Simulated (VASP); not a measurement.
All values below come from PW91 GGA, VASP's PBE PAW potentials (set 64) (plane waves; VASP 6.6.1).

Input for VASP

### KPOINTS
```
Automatic mesh
0
Gamma
4 4 4
0 0 0
```

**INCAR**
```
! general
SYSTEM =CsSnI3
PREC   =Accurate
ENCUT  =520   ! plane-wave cut-off (eV)
LREAL  =.False.
LASPH  =.True.   ! aspherical one-centre terms

! electronic loop
EDIFF  =1E-6
NELM   =100   ! most electronic steps
ALGO   =Normal
LMAXMIX=4   ! l cut-off of mixed one-centre charges

! smearing
ISMEAR =0   ! Gaussian
SIGMA  =0.05   ! width (eV)

! functional
GGA    =91   ! PW91

! ions
IBRION =2
NSW    =60   ! most ionic steps
ISIF   =3   ! ions, shape and volume
EDIFFG =-0.02

! output
LWAVE  =.False.
LCHARG =.False.
```

**POSCAR**
```
CsSnI3
1
    6.2200000000     0.0000000000     0.0000000000
    0.0000000000     6.2200000000     0.0000000000
    0.0000000000     0.0000000000     6.2200000000
Cs Sn I
1 1 3
Direct
  0.0000000000   0.0000000000   0.0000000000
  0.5000000000   0.5000000000   0.5000000000
  0.5000000000   0.0000000000   0.5000000000
  0.0000000000   0.5000000000   0.5000000000
  0.5000000000   0.5000000000   0.0000000000
```

POTCAR, in this order: Cs_sv Sn_d I (PBE.64 set). Program: vasp_std.

What VASP printed:

**OSZICAR**
```
       N       E                     dE             d eps       ncg     rms          rms(c)
DAV:   1     0.352149609639E+03    0.35215E+03   -0.18490E+04   520   0.153E+03
DAV:   2     0.270290206741E+02   -0.32512E+03   -0.31642E+03   636   0.305E+02
DAV:   3    -0.127652751399E+02   -0.39794E+02   -0.39429E+02   624   0.121E+02
DAV:   4    -0.143015047007E+02   -0.15362E+01   -0.15340E+01   650   0.275E+01
DAV:   5    -0.143497862437E+02   -0.48282E-01   -0.48271E-01   830   0.459E+00    0.408E+00
DAV:   6    -0.140960991051E+02    0.25369E+00   -0.46021E-01   670   0.399E+00    0.274E+00
DAV:   7    -0.140735777771E+02    0.22521E-01   -0.31817E-01   680   0.257E+00    0.986E-01
DAV:   8    -0.140776811948E+02   -0.41034E-02   -0.45367E-02   598   0.155E+00    0.262E-01
DAV:   9    -0.140776905701E+02   -0.93753E-05   -0.29644E-03   662   0.429E-01    0.123E-01
DAV:  10    -0.140780066596E+02   -0.31609E-03   -0.77582E-04   610   0.164E-01    0.563E-02
DAV:  11    -0.140780845029E+02   -0.77843E-04   -0.37948E-04   612   0.139E-01    0.227E-02
DAV:  12    -0.140780882670E+02   -0.37642E-05   -0.32648E-05   628   0.338E-02    0.209E-02
DAV:  13    -0.140780876211E+02    0.64599E-06   -0.23837E-06   532   0.998E-03
   1 F= -.14078088E+02 E0= -.14078088E+02  d E =-.140781E+02
       N       E                     dE             d eps       ncg     rms          rms(c)
DAV:   1    -0.143267445833E+02   -0.24866E+00   -0.50807E+00   610   0.203E+01    0.254E+00
DAV:   2    -0.141448341658E+02    0.18191E+00   -0.30802E-01   618   0.488E+00    0.109E+00
DAV:   3    -0.140972039238E+02    0.47630E-01   -0.15101E-01   680   0.305E+00    0.436E-01
DAV:   4    -0.140961402951E+02    0.10636E-02   -0.32532E-03   540   0.383E-01    0.318E-01
DAV:   5    -0.140953633158E+02    0.77698E-03   -0.16258E-03   694   0.287E-01    0.776E-02
DAV:   6    -0.140953412204E+02    0.22095E-04   -0.22925E-04   594   0.140E-01    0.157E-02
DAV:   7    -0.140953449947E+02   -0.37743E-05   -0.17318E-05   570   0.241E-02    0.934E-03
DAV:   8    -0.140953471604E+02   -0.21657E-05   -0.20212E-06   426   0.862E-03    0.248E-03
DAV:   9    -0.140953473484E+02   -0.18798E-06   -0.29011E-07   364   0.391E-03
   2 F= -.14095347E+02 E0= -.14095347E+02  d E =-.172597E-01
       N       E                     dE             d eps       ncg     rms          rms(c)
DAV:   1    -0.141286288363E+02   -0.33282E-01   -0.69129E-01   614   0.731E+00    0.950E-01
DAV:   2    -0.141035212629E+02    0.25108E-01   -0.42832E-02   618   0.181E+00    0.401E-01
DAV:   3    -0.140970346395E+02    0.64866E-02   -0.20537E-02   674   0.112E+00    0.165E-01
DAV:   4    -0.140968720843E+02    0.16256E-03   -0.44784E-04   538   0.144E-01    0.116E-01
DAV:   5    -0.140967562065E+02    0.11588E-03   -0.22976E-04   694   0.108E-01    0.267E-02
DAV:   6    -0.140967528735E+02    0.33330E-05   -0.28629E-05   596   0.501E-02    0.537E-03
DAV:   7    -0.140967532081E+02   -0.33462E-06   -0.23740E-06   454   0.860E-03
   3 F= -.14096753E+02 E0= -.14096753E+02  d E =-.186656E-01
```

File OUTCAR:
```
------------------------ aborting loop because EDIFF is reached ----------------------------------------
  FORCE on cell =-STRESS in cart. coord.  units (eV):
  Direction    XX          YY          ZZ          XY          YZ          ZX
  --------------------------------------------------------------------------------------
  Total        0.0122449      0.0122449      0.0122449     -0.0000000      0.0000000     -0.0000000
  in kB        0.0784721      0.0784721      0.0784721     -0.0000000      0.0000000     -0.0000000
  external PRESSURE =       0.0784721 kB  Pullay stress =       0.0000000 kB
  volume of cell :      250.01
      direct lattice vectors                 reciprocal lattice vectors
     6.299662041 -0.000000000  0.000000000     0.158738674  0.000000000  0.000000000
    -0.000000000  6.299662041  0.000000000     0.000000000  0.158738674  0.000000000
    -0.000000000 -0.000000000  6.299662041    -0.000000000 -0.000000000  0.158738674
 POSITION                                       TOTAL-FORCE (eV/Angst)
 -----------------------------------------------------------------------------------
      0.00000      0.00000      0.00000        -0.000000      0.000000      0.000000
      3.14983      3.14983      3.14983         0.000000     -0.000000      0.000000
      3.14983     -0.00000      3.14983        -0.000000      0.000000      0.000000
     -0.00000      3.14983      3.14983        -0.000000      0.000000      0.000000
      3.14983      3.14983      0.00000        -0.000000      0.000000      0.000000
 -----------------------------------------------------------------------------------
    total drift:                                0.000000     -0.000000     -0.000000
  FREE ENERGIE OF THE ION-ELECTRON SYSTEM (eV)
  ---------------------------------------------------
  free  energy   TOTEN  =       -14.0967532081 eV

  energy  without entropy=      -14.0967532081  energy(sigma->0) =      -14.09675321

 reached required accuracy - stopping structural energy minimisation
```
(Selected blocks of OUTCAR.)

CONTCAR:
```
CsSnI3
   1.00000000000000
     6.2996620411753854   -0.0000000000000000    0.0000000000000000
    -0.0000000000000000    6.2996620411753854    0.0000000000000000
    -0.0000000000000000   -0.0000000000000000    6.2996620411753854
  Cs              Sn              I
     1     1     3
Direct
     0.0000000000000000    0.0000000000000000    0.0000000000000000
     0.5000000000000000    0.5000000000000000    0.5000000000000000
     0.5000000000000000    0.0000000000000000    0.5000000000000000
     0.0000000000000000    0.5000000000000000    0.5000000000000000
     0.5000000000000000    0.5000000000000000    0.0000000000000000
```

Energy and stress use the plane-wave basis of the starting cell.

The compound is CsSnI3 in the cubic perovskite structure, the ideal cubic form; the compound distorts at low or room temperature. This run relaxes it. Symmetry was kept, so distortions that lower it aren't found. The start is an ideal cubic cell with a = 6.22 Å.
